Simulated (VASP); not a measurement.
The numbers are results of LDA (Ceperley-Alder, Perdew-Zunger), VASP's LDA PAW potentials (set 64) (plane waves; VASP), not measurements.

VASP input:

### POSCAR
```
HgO
1
    3.5174985902     0.0000000000    -0.0000000000
   -1.7587492950     3.0462429766     0.0000000000
   -0.0000000000    -0.0000000000     8.5565596956
Hg O
3 3
Direct
  0.2639950959   0.2639950959   0.5000000000
  0.7360049041   0.0000000000   0.8333330000
  1.0000000000   0.7360049041   0.1666670000
  0.5139106715   0.5139106715   0.0000000000
  0.4860893285   1.0000000000   0.3333330000
  0.0000000000   0.4860893285   0.6666670000
```

KPOINTS:
```
k-points along high-symmetry lines
10
Line-mode
Reciprocal
  0.000000   0.000000   0.000000 ! GAMMA
  0.500000   0.000000   0.000000 ! M

  0.500000   0.000000   0.000000 ! M
  0.333333   0.333333   0.000000 ! K

  0.333333   0.333333   0.000000 ! K
  0.000000   0.000000   0.000000 ! GAMMA

  0.000000   0.000000   0.000000 ! GAMMA
  0.000000   0.000000   0.500000 ! A

  0.000000   0.000000   0.500000 ! A
  0.500000   0.000000   0.500000 ! L

  0.500000   0.000000   0.500000 ! L
  0.333333   0.333333   0.500000 ! H

  0.333333   0.333333   0.500000 ! H
  0.000000   0.000000   0.500000 ! A

  0.500000   0.000000   0.500000 ! L
  0.500000   0.000000   0.000000 ! M

  0.333333   0.333333   0.500000 ! H
  0.333333   0.333333   0.000000 ! K
```

INCAR:
```
# general
SYSTEM =HgO
PREC   =Accurate
ENCUT  =520
LREAL  =.False.   # projection in real space or not
LASPH  =.True.   # aspherical one-centre terms
ICHARG =11   # fixed density

# electronic loop
EDIFF  =1E-7   # SCF stop (eV)
NELM   =100   # most electronic steps
ALGO   =Normal   # blocked Davidson
LMAXMIX=6

# smearing
ISMEAR =0
SIGMA  =0.05   # width (eV)

# output
LWAVE  =.False.
LCHARG =.False.
LORBIT =11
```

POTCAR, in this order: Hg O (LDA.64 set). Program: vasp_std. Read from the step before: CHGCAR.

The run wrote:

**OUTCAR**
```
 ion  position               nearest neighbor table
   1  0.264  0.264  0.500-   5 2.06   6 2.06   5 2.71   6 2.71   6 2.80   5 2.80   3 3.27   2 3.27
                             2 3.65   3 3.65   3 3.65   2 3.65
   2  0.736  0.000  0.833-   6 2.06   4 2.06   6 2.71   4 2.71   6 2.80   4 2.80   1 3.27   3 3.27
                             1 3.65   1 3.65   3 3.65   3 3.65
   3  0.000  0.736  0.167-   5 2.06   4 2.06   5 2.71   4 2.71   5 2.80   4 2.80   1 3.27   2 3.27
                             1 3.65   1 3.65   2 3.65   2 3.65
   4  0.514  0.514  0.000-   2 2.06   3 2.06   2 2.71   3 2.71   3 2.80   2 2.80
   5  0.486  0.000  0.333-   3 2.06   1 2.06   3 2.71   1 2.71   3 2.80   1 2.80
   6  0.000  0.486  0.667-   2 2.06   1 2.06   2 2.71   1 2.71   2 2.80   1 2.80
  LATTYP: Found a hexagonal cell.
 ALAT       =     3.5174985902
 C/A-ratio  =     2.4325694741
 Subroutine PRICEL returns:
 Original cell was already a primitive cell.
 Subroutine GETGRP returns: Found  6 space group operations
The static configuration has the point symmetry C_2 .
 The point group associated with its full space group is D_3 .
The dynamic configuration has the point symmetry C_2 .
 Subroutine INISYM returns: Found  6 space group operations
   k-points           NKPTS =     90   k-points in BZ     NKDIM =     90   number of bands    NBANDS=     32
   number of dos      NEDOS =    301   number of ions     NIONS =      6
   total plane-waves  NPLWV =  50176
   dimension x,y,z NGX =    28 NGY =   28 NGZ =   64
   dimension x,y,z NGXF=    56 NGYF=   56 NGZF=  128
   ions per type =               3   3
   PREC   = accura    normal or accurate (medium, high low for compatibility)
   ISTART =      0    job   : 0-new  1-cont  2-samecut
   ICHARG =     11    charge: 1-file 2-atom 10-const
   ISPIN  =      1    spin polarized calculation?
   LNONCOLLINEAR =      F non collinear calculations
   LSORBIT =      F    spin-orbit coupling
   INIWAV =      1    electr: 0-lowe 1-rand  2-diag
   ENCUT  =  520.0 eV  38.22 Ry    6.18 a.u.   6.54  6.54 15.91*2*pi/ulx,y,z
   NELM   =    100;   NELMIN=  2; NELMDL= -5     # of ELM steps
   EDIFF  = 0.1E-06   stopping-criterion for ELM
   LREAL  =      F    real-space projection
   NLSPLINE    = F    spline interpolate recip. space projectors
   LMAXMIX     =    6 max onsite mixed and CHGCAR
   VOSKOWN=      0    Vosko Wilk Nusair interpolation
   EDIFFG = 0.1E-05   stopping-criterion for IOM
   NSW    =      0    number of steps for IOM
   NBLOCK =      1;   KBLOCK =      1    inner block; outer block
   IBRION =     -1    ionic relax: 0-MD 1-quasi-New 2-CG
   NFREE  =      0    steps in history (QN), initial steepest desc. (CG)
   ISIF   =      2    stress and relaxation
   ISYM   =      2    0-nonsym 1-usesym 2-fastsym
   TEIN   =    0.0    initial temperature
   TEBEG  =    0.0;   TEEND  =   0.0 temperature during run
   SMASS  =  -3.00    Nose mass-parameter (am)
   PSTRESS=    0.0 pullay stress
   NELECT =      54.0000    total number of electrons
   EFERMI =   0.00;   METHOD = LEGACY
   ISMEAR =     0;   SIGMA  =   0.05  broadening in eV -4-tet -1-fermi 0-gaus
   IALGO  =     38    algorithm
   LDIAG  =      T    sub-space diagonalisation (order eigenvalues)
   IMIX   =      4    mixing-type and parameters
     AMIX     =   0.40;   BMIX     =  1.00
     AMIX_MAG =   1.60;   BMIX_MAG =  1.00
     AMIN     =   0.10
   GGA     = CA    functional components
   VOSKOWN =     0    Vosko Wilk Nusair interpolation
   LHFCALC =     F    Hartree Fock is set to
   LHFONE  =     F    Hartree Fock one center treatment
   AEXX    =    0.0000 exact exchange contribution
   IVDW    =     0    specifies the selected vdW correction
   LEPSILON=     F    determine dielectric tensor
   LRPA    =     F    only Hartree local field effects (RPA)
  energy-cutoff  :      520.00
  volume of cell :       91.68
      direct lattice vectors                 reciprocal lattice vectors
     3.517498590  0.000000000  0.000000000     0.284292936  0.164136611  0.000000000
    -1.758749295  3.046242977  0.000000000     0.000000000  0.328273223  0.000000000
     0.000000000  0.000000000  8.556559696     0.000000000  0.000000000  0.116869400
 k-point     1 :   0.0000 0.0000 0.0000  plane waves:    2515
...
```

OSZICAR:
```
       N       E                     dE             d eps       ncg     rms          rms(c)
DAV:   1     0.474543290791E+03    0.47454E+03   -0.29247E+04  5760   0.168E+03
DAV:   2     0.570812038475E+01   -0.46884E+03   -0.45649E+03  6504   0.436E+02
DAV:   3    -0.213979030889E+02   -0.27106E+02   -0.26743E+02  7008   0.107E+02
DAV:   4    -0.216587728782E+02   -0.26087E+00   -0.26077E+00  5960   0.110E+01
DAV:   5    -0.216612930675E+02   -0.25202E-02   -0.25197E-02  6928   0.888E-01
DAV:   6    -0.216613477387E+02   -0.54671E-04   -0.54671E-04  6032   0.103E-01
DAV:   7    -0.216613496750E+02   -0.19362E-05   -0.19362E-05  6808   0.153E-02
DAV:   8    -0.216613497499E+02   -0.74878E-07   -0.74890E-07  4504   0.250E-03
   1 F= -.21661350E+02 E0= -.21661350E+02  d E =-.955822E-12
```

File OUTCAR:
```
 val. band max:        1.4702480804   @ k =   0.1667   0.0000   0.5000

 cond. band min:       2.5102230364   @ k =   0.0370   0.0370   0.0000



 k-point     1 :       0.0000    0.0000    0.0000
  band No.  band energies     occupation
      1     -16.2775      2.00000
      2     -15.5410      2.00000
      3     -15.5409      2.00000
      4      -5.7470      2.00000
      5      -5.7470      2.00000
      6      -5.2344      2.00000
      7      -5.1641      2.00000
      8      -5.1641      2.00000
      9      -4.5820      2.00000
     10      -4.2680      2.00000
     11      -4.0968      2.00000
     12      -4.0968      2.00000
     13      -3.8426      2.00000
     14      -3.8426      2.00000
     15      -3.6242      2.00000
     16      -3.6242      2.00000
     17      -3.6079      2.00000
     18      -3.3755      2.00000
     19      -2.1734      2.00000
     20      -2.1734      2.00000
     21      -0.9105      2.00000
     22      -0.6821      2.00000
     23      -0.3975      2.00000
     24      -0.3975      2.00000
     25       0.8541      2.00000
     26       1.3014      2.00000
     27       1.3014      2.00000
     28       2.5252      0.00000
     29       4.6630      0.00000
     30       4.6631      0.00000
     31       8.6161      0.00000
     32       8.6162      0.00000

 k-point     2 :       0.0556    0.0000    0.0000
  band No.  band energies     occupation
      1     -16.2649      2.00000
      2     -15.5395      2.00000
      3     -15.5363      2.00000
      4      -5.7585      2.00000
      5      -5.7425      2.00000
      6      -5.2245      2.00000
      7      -5.1499      2.00000
      8      -5.1177      2.00000
      9      -4.5770      2.00000
     10      -4.2677      2.00000
     11      -4.1043      2.00000
     12      -4.0812      2.00000
     13      -3.8556      2.00000
     14      -3.8478      2.00000
     15      -3.6436      2.00000
     16      -3.6387      2.00000
     17      -3.5900      2.00000
...
```

The density is held fixed in this step, so its total energy and stress have no physical meaning. Unless said otherwise, spin-orbit coupling is left out, though it shifts the bands of the heavy elements here.

The structure comes from a computed database's HgO entry (P3_121); how it stands against other phases isn't given here. It was relaxed first, which changed the volume by -8 %.
